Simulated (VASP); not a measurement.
# Y5Mo (R32) in VASP: reference runs

How does Y5Mo come out in PBE? The cell is run as given.

Program: VASP 6.6.1. These are calculated values, not measurements. Logs are shortened: lines on timing, memory, paths and dates and some standing lists are left out, and cuts for length are marked.

## (1) The crystal as given

It takes space group R32 (No. 155, trigonal). The conventional cell has a = 5.881 Å, b = 5.881 Å, c = 16.658 Å, α = 90.00°, β = 90.00°, γ = 120.00°. Y (site symmetry 2) is surrounded by 10 Y at 3.39 to 3.41 Å and 2 Mo at 3.40 Å. Y (site symmetry 3) is surrounded by 9 Y at 3.39 to 3.41 Å and 3 Mo at 3.40 Å. Mo (site symmetry 32) has 12 Y at 3.40 Å as nearest neighbours.

The cell was built by a generator and needn't be a form met in nature.

## (2) Single point, PBE

Input file INCAR:

```
SYSTEM = Y5Mo
ALGO = Normal
EDIFF = 1E-7
ENCUT = 520
GGA = PE
ISIF = 2
ISMEAR = -1
LASPH = .True.
LCHARG = .False.
LREAL = .False.
LWAVE = .False.
NBANDS = 44
NELM = 60
PREC = Accurate
SIGMA = 0.05
```

Input file KPOINTS:

```
k-points
0
Gamma
  6 6 6
  0 0 0
```

Input file POSCAR:

```
Y5Mo
1.0
    2.9403403500      1.6976062900      5.5525671600
   -2.9403403500      1.6976062900      5.5525671600
    0.0000000000     -3.3952125900      5.5525671600
Y Mo
5 1
Direct
    0.1663894200      0.8336105800      0.5000000000
    0.8336105800      0.5000000000      0.1663894200
    0.5000000000      0.1663894200      0.8336105800
    0.3326867200      0.3326867200      0.3326867200
    0.6673132800      0.6673132800      0.6673132800
    0.0000000000      0.0000000000      0.0000000000
```

Potentials or basis: VASP PAW PBE potentials, release 64 (Y_sv, Mo_sv).

Run with:

```console
$ cat potpaw_PBE.64/Y_sv/POTCAR potpaw_PBE.64/Mo_sv/POTCAR > POTCAR
$ mpirun -np 1 vasp_std > vasp.out
```

OUTCAR:

```text
SYSTEM = Y5Mo
   EDIFF = 1E-7
   ENCUT = 520
   GGA = PE
   ISIF = 2
   ISMEAR = -1
   LASPH = .True.
   LREAL = .False.
   NELM = 60
   PREC = Accurate

 ion  position               nearest neighbor table
   1  0.166  0.834  0.500-   4 3.39   5 3.39   2 3.39   3 3.39   3 3.39   2 3.39   3 3.40   2 3.40
                             6 3.40   6 3.40   4 3.41   5 3.41
   2  0.834  0.500  0.166-   4 3.39   5 3.39   3 3.39   3 3.39   1 3.39   1 3.39   1 3.40   3 3.40
                             6 3.40   6 3.40   4 3.41   5 3.41
   3  0.500  0.166  0.834-   5 3.39   4 3.39   2 3.39   2 3.39   1 3.39   1 3.39   1 3.40   2 3.40
                             6 3.40   6 3.40   5 3.41   4 3.41
   4  0.333  0.333  0.333-   1 3.39   2 3.39   3 3.39   6 3.40   6 3.40   6 3.40   5 3.40   5 3.40
                             5 3.40   2 3.41   1 3.41   3 3.41
   5  0.667  0.667  0.667-   1 3.39   3 3.39   2 3.39   6 3.40   6 3.40   6 3.40   4 3.40   4 3.40
                             4 3.40   3 3.41   1 3.41   2 3.41
   6  0.000  0.000  0.000-   5 3.40   5 3.40   4 3.40   4 3.40   5 3.40   4 3.40   3 3.40   2 3.40
                             3 3.40   2 3.40   1 3.40   1 3.40

  LATTYP: Found a trigonal (rhomboedric) cell.
 ALAT       =     6.5083385404
 COS(alpha) =     0.5917887845

  Lattice vectors:

 A1 = (   2.9403403500,   1.6976062900,   5.5525671600)
 A2 = (  -2.9403403500,   1.6976062900,   5.5525671600)
 A3 = (   0.0000000000,  -3.3952125900,   5.5525671600)

Analysis of symmetry for initial positions (statically):
=====================================================================
 Subroutine PRICEL returns:
 Original cell was already a primitive cell.

 Routine SETGRP: Setting up the symmetry group for a
 trigonal (rhombohedral) supercell.

 Subroutine GETGRP returns: Found  6 space group operations
 (whereof  6 operations were pure point group operations)
 out of a pool of 12 trial point group operations.

The static configuration has the point symmetry D_3 .

Analysis of symmetry for dynamics (positions and initial velocities):
=====================================================================
 Subroutine PRICEL returns:
 Original cell was already a primitive cell.

 Routine SETGRP: Setting up the symmetry group for a
 trigonal (rhombohedral) supercell.

 Subroutine GETGRP returns: Found  6 space group operations
 (whereof  6 operations were pure point group operations)
 out of a pool of 12 trial point group operations.

The dynamic configuration has the point symmetry D_3 .

 Subroutine INISYM returns: Found  6 space group operations
 (whereof  6 operations are pure point group operations),
 and found     1 'primitive' translations

----------------------------------------------------------------------------------------

                                     Primitive cell

  volume of cell :     166.2952

  direct lattice vectors                    reciprocal lattice vectors
     2.940340350  1.697606290  5.552567160     0.170048342  0.098177456  0.060032292
    -2.940340350  1.697606290  5.552567160    -0.170048342  0.098177456  0.060032292
     0.000000000 -3.395212590  5.552567160     0.000000000 -0.196354911  0.060032292

  length of vectors
     6.508338540  6.508338540  6.508338544     0.205326879  0.205326879  0.205326879

  position of ions in fractional coordinates (direct lattice)
     0.166389420  0.833610580  0.500000000
     0.833610580  0.500000000  0.166389420
     0.500000000  0.166389420  0.833610580
     0.332686720  0.332686720  0.332686720
     0.667313280  0.667313280  0.667313280
     0.000000000  0.000000000  0.000000000

  ion indices of the primitive-cell ions
   primitive index   ion index
                 1           1
                 2           2
                 3           3
                 4           4
                 5           5
                 6           6

----------------------------------------------------------------------------------------

 KPOINTS: k-points

Automatic generation of k-mesh.
 Grid dimensions read from file:
 generate k-points for:    6    6    6

 Generating k-lattice:

  Cartesian coordinates                     Fractional coordinates (reciprocal lattice)
     0.028341390  0.016362909  0.010005382     0.166666667  0.000000000  0.000000000
    -0.028341390  0.016362909  0.010005382     0.000000000  0.166666667  0.000000000
     0.000000000 -0.032725819  0.010005382     0.000000000  0.000000000  0.166666667

  Length of vectors
     0.034221147  0.034221147  0.034221147

  Shift w.r.t. Gamma in fractional coordinates (k-lattice)
     0.000000000  0.000000000  0.000000000

 Subroutine IBZKPT returns following result:
 ===========================================

 Found     32 irreducible k-points:

 Following reciprocal coordinates:
            Coordinates               Weight
  0.000000  0.000000  0.000000      1.000000
  0.166667 -0.000000  0.000000      6.000000
  0.333333 -0.000000 -0.000000      6.000000
  0.500000 -0.000000  0.000000      3.000000
  0.166667  0.166667  0.000000      6.000000
  0.333333  0.166667 -0.000000     12.000000
[... 16 lines left out ...]
  0.500000  0.500000  0.166667      6.000000
 -0.333333  0.500000  0.166667     12.000000
 [... further k-points ...]
   k-points           NKPTS =     32   k-points in BZ     NKDIM =     32   number of bands    NBANDS=     44
   number of dos      NEDOS =    301   number of ions     NIONS =      6
   total plane-waves  NPLWV = 110592
   dimension x,y,z NGX =    48 NGY =   48 NGZ =   48
   dimension x,y,z NGXF=    96 NGYF=   96 NGZF=   96
   ions per type =               5   1
   NGX,Y,Z   is equivalent  to a cutoff of  12.26, 12.26, 12.26 a.u.
   NGXF,Y,Z  is equivalent  to a cutoff of  24.52, 24.52, 24.52 a.u.
 SYSTEM =  Y5Mo
   PREC   = accura    normal or accurate (medium, high low for compatibility)
   ISTART =      0    job   : 0-new  1-cont  2-samecut
   ICHARG =      2    charge: 1-file 2-atom 10-const
   ISPIN  =      1    spin polarized calculation?
   LNONCOLLINEAR =      F non collinear calculations
   LSORBIT =      F    spin-orbit coupling
   LASPH  =      T    aspherical Exc in radial PAW
   ENCUT  =  520.0 eV  38.22 Ry    6.18 a.u.  12.10 12.10 12.10*2*pi/ulx,y,z
   NELM   =     60;   NELMIN=  2; NELMDL= -5     # of ELM steps
   EDIFF  = 0.1E-06   stopping-criterion for ELM
   LREAL  =      F    real-space projection
   EDIFFG = 0.1E-05   stopping-criterion for IOM
   NSW    =      0    number of steps for IOM
   IBRION =     -1    ionic relax: 0-MD 1-quasi-New 2-CG
   NFREE  =      0    steps in history (QN), initial steepest desc. (CG)
   ISIF   =      2    stress and relaxation
   ISYM   =      2    0-nonsym 1-usesym 2-fastsym
   POTIM  = 0.5000    time-step for ionic-motion
   TEBEG  =    0.0;   TEEND  =   0.0 temperature during run
   PSTRESS=    0.0 pullay stress
   NELECT =      69.0000    total number of electrons
   NUPDOWN=      -1.0000    fix difference up-down
   EMIN   =  10.00;   EMAX   =-10.00  energy-range for DOS
   EFERMI =   0.00;   METHOD = LEGACY
   ISMEAR =    -1;   SIGMA  =   0.05  broadening in eV -4-tet -1-fermi 0-gaus
   EFERMI_NEDOS =   21; number of points for ismear=-14 and -15
   IALGO  =     38    algorithm
   IMIX   =      4    mixing-type and parameters
     AMIX     =   0.40;   BMIX     =  1.00
     AMIX_MAG =   1.60;   BMIX_MAG =  1.00
  volume/ion in A,a.u.               =      27.72       187.04
  Fermi-wavevector in a.u.,A,eV,Ry     =   1.221044  2.307439 20.285585  1.490948
  Thomas-Fermi vector in A             =   2.356240
   LORBIT       =      0    0 simple, 1 ext, 2 COOP (PROOUT), +10 PAW based schemes
   GGA     = PE    functional components
   LHFCALC =     F    Hartree Fock is set to
   AEXX    =    0.0000 exact exchange contribution
   IVDW    =     0    specifies the selected vdW correction
   LEPSILON=     F    determine dielectric tensor
   LRPA    =     F    only Hartree local field effects (RPA)
 non-spin polarized calculation
  energy-cutoff  :      520.00
  volume of cell :      166.30
 maximum number of plane-waves:      4493
   NGX = 25   NGY = 25   NGZ = 25

 number of electron      69.0000004 magnetization

 Free energy of the ion-electron system (eV)
  ---------------------------------------------------
  ext. energy  EPLUGINS =         0.00000000
  ---------------------------------------------------
  free energy    TOTEN  =       -41.25761346 eV

  energy without entropy =      -41.18079631  energy(sigma->0) =      -41.21920489

 E-fermi :   4.1433     XC(G=0): -10.1464

 val. band max:        4.1302704618   @ k =  -0.3333  -0.3333   0.1667
 cond. band min:       4.1487084930   @ k =  -0.1667   0.5000   0.1667
 fundamental gap:      0.0184380312
 Fermi energy:         4.1433431971

 k-point     1 :       0.0000    0.0000    0.0000
  band No.  band energies     occupation
      1     -56.3568      2.00000
      2     -38.2809      2.00000
      3     -38.1876      2.00000
      4     -38.1618      2.00000
      5     -38.0958      2.00000
      6     -38.0958      2.00000
[... 36 lines left out ...]
     43       6.2659      0.00000
     44       6.2661      0.00000

 k-point     2 :       0.1667   -0.0000    0.0000
  band No.  band energies     occupation
      1     -56.3568      2.00000
      2     -38.2739      2.00000
      3     -38.1919      2.00000
      4     -38.1577      2.00000
      5     -38.1000      2.00000
      6     -38.0988      2.00000
[... 36 lines left out ...]
     43       6.1115      0.00000
     44       6.2860      0.00000

 k-point     3 :       0.3333   -0.0000   -0.0000
  band No.  band energies     occupation
      1     -56.3568      2.00000
      2     -38.2565      2.00000
      3     -38.2039      2.00000
      4     -38.1463      2.00000
      5     -38.1121      2.00000
      6     -38.1041      2.00000
[... 976 lines left out ...]
     43       5.6451      0.00000
     44       5.9190      0.00000

 k-point    24 :      -0.3333    0.5000    0.1667
  band No.  band energies     occupation
      1     -56.3568      2.00000
      2     -38.2330      2.00000
      3     -38.2148      2.00000
      4     -38.1480      2.00000
      5     -38.1202      2.00000
      6     -38.1077      2.00000
[... 36 lines left out ...]
     43       5.8256      0.00000
     44       6.0315      0.00000

 [... further k-points ...]

------------------------ aborting loop because EDIFF is reached ----------------------------------------

  FORCE on cell =-STRESS in cart. coord.  units (eV):
  Direction    XX          YY          ZZ          XY          YZ          ZX
  --------------------------------------------------------------------------------------
  -------------------------------------------------------------------------------------
  Total        1.1441178      1.1441178     -0.2149590      0.0000000      0.0000000      0.0000000
  in kB       11.0230475     11.0230475     -2.0710309      0.0000000      0.0000000      0.0000000
  external PRESSURE =       6.6583547 kB  Pullay stress =       0.0000000 kB

 VOLUME and BASIS-vectors are now :
 -----------------------------------------------------------------------------
  energy-cutoff  :      520.00
  volume of cell :      166.30
      direct lattice vectors                 reciprocal lattice vectors
     2.940340350  1.697606290  5.552567160     0.170048342  0.098177456  0.060032292
    -2.940340350  1.697606290  5.552567160    -0.170048342  0.098177456  0.060032292
     0.000000000 -3.395212590  5.552567160     0.000000000 -0.196354911  0.060032292

 POSITION                                       TOTAL-FORCE (eV/Angst)
 -----------------------------------------------------------------------------------
     -1.96186     -0.00000      8.32885        -0.470206     -0.000000     -0.000000
      0.98093      1.69902      8.32885         0.235103      0.407210     -0.000000
      0.98093     -1.69902      8.32885         0.235103     -0.407210     -0.000000
      0.00000     -0.00000      5.54180        -0.000000     -0.000000      0.161835
      0.00000     -0.00000     11.11591        -0.000000      0.000000     -0.161835
      0.00000      0.00000      0.00000        -0.000000     -0.000000     -0.000000
 -----------------------------------------------------------------------------------
    total drift:                                0.000000     -0.000000      0.000000

  FREE ENERGIE OF THE ION-ELECTRON SYSTEM (eV)
  ---------------------------------------------------
  free  energy   TOTEN  =       -41.2576134632 eV

  energy  without entropy=      -41.1807963106  energy(sigma->0) =      -41.21920489
```

Wall time 4.2 min (1 thread of AMD EPYC 9R14 (Zen 4), shared host); peak memory 0.42 GiB.

What came out:

- Free energy: -41.2576 eV
- Pressure: 0.7 GPa
- Largest force: 0.470 eV/Å
- Band gap on the k mesh: none (metal or under the smearing width)

Forces in eV/Å, atoms in the order of the input:
```
Y   -0.470  0.000  0.000
Y    0.235  0.407  0.000
Y    0.235 -0.407  0.000
Y    0.000  0.000  0.162
Y    0.000  0.000 -0.162
Mo   0.000  0.000  0.000
```

Stress tensor (GPa, compression positive):
```
 1.10  0.00  0.00
 0.00  1.10  0.00
 0.00  0.00 -0.21
```

Levels at points of the mesh, in eV from the Fermi level:
```csv
k point,band 32,band 33,band 34,band 35,band 36,band 37
"(0.00, 0.00, 0.00)",-0.53,-0.43,-0.43,0.10,0.10,0.70
"(0.50, 0.00, 0.00)",-0.75,-0.55,-0.36,-0.29,0.05,0.64
"(0.50, 0.50, 0.00)",-0.66,-0.62,-0.08,0.07,0.13,0.48
"(0.50, 0.50, 0.50)",-0.54,-0.47,-0.47,0.25,0.27,0.27
```
